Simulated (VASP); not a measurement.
Set up this calculation in VASP 6.6.1, as the native input.

```yaml
Task: relaxation of cell and atoms
Functional: PBE
Potentials_or_basis: VASP PAW PBE potentials, release 64 (Ca_pv, Be, B, C)
Cutoff: 900 eV
k_mesh: 7 × 7 × 4
Occupations: fermi-dirac, width 0.05 eV
Spin: no spin polarisation
Further_INCAR_settings: ALGO = Fast; EDIFF = 1e-07; IBRION = 2; EDIFFG = -0.01; NSW = 60; ISIF = 3
```

The structure of CaBeBC lies in POSCAR:

```
CaBeBC
1.0
    3.3087300000      0.0000000000      0.0000000000
   -1.6543600000      2.8654400000      0.0000000000
    0.0000000000      0.0000000000      5.1304400000
Ca Be B C
1 1 1 1
Direct
    0.3333300000      0.6666700000      0.5285500000
    0.0000000000      0.0000000000      0.9787300000
    0.6666700000      0.3333300000      0.1480200000
    0.6666700000      0.3333300000      0.8683300000
```

The cell was built by a generator and needn't be a form met in nature.

One way to write it, as run:

INCAR

```
SYSTEM = CaBeBC
ALGO = Fast ; EDIFF = 1E-7
EDIFFG = -0.01 ; ENCUT = 900
GGA = PE ; IBRION = 2
ISIF = 3 ; ISMEAR = -1
LASPH = .TRUE. ; LCHARG = .FALSE.
LREAL = .FALSE. ; LWAVE = .FALSE.
NELM = 100 ; NSW = 60
PREC = Accurate ; SIGMA = 0.05
```

KPOINTS

```
k-points
0
G
  7 7 4
  0 0 0
```

Potentials or basis: VASP PAW PBE potentials, release 64 (Ca_pv, Be, B, C).

The run is started by

```sh
$ cat potpaw_PBE.64/Ca_pv/POTCAR potpaw_PBE.64/Be/POTCAR potpaw_PBE.64/B/POTCAR potpaw_PBE.64/C/POTCAR > POTCAR
$ mpirun -np 1 vasp_std > vasp.out
```

Results of the run:

```json
{
  "Relaxed volume": "12.18 Å³/atom",
  "Relaxed cell": "a = 3.313 Å, b = 3.313 Å, c = 5.128 Å, α = 90.00°, β = 90.00°, γ = 120.00°",
  "Space group after relaxing (to 0.05 Å)": "P3m1 (No. 156)",
  "Energy gained by relaxing": "0.0 meV/atom",
  "Ionic steps": "4",
  "Pressure after relaxing": "0.0 GPa",
  "Largest force after relaxing": "0.007 eV/Å",
  "Band gap on the k mesh": "none (metal or under the smearing width)"
}
```

Wall time 2.1 min on 1 thread of AMD EPYC 9R45 (Zen 5) (shared host), peak memory 0.28 GiB.
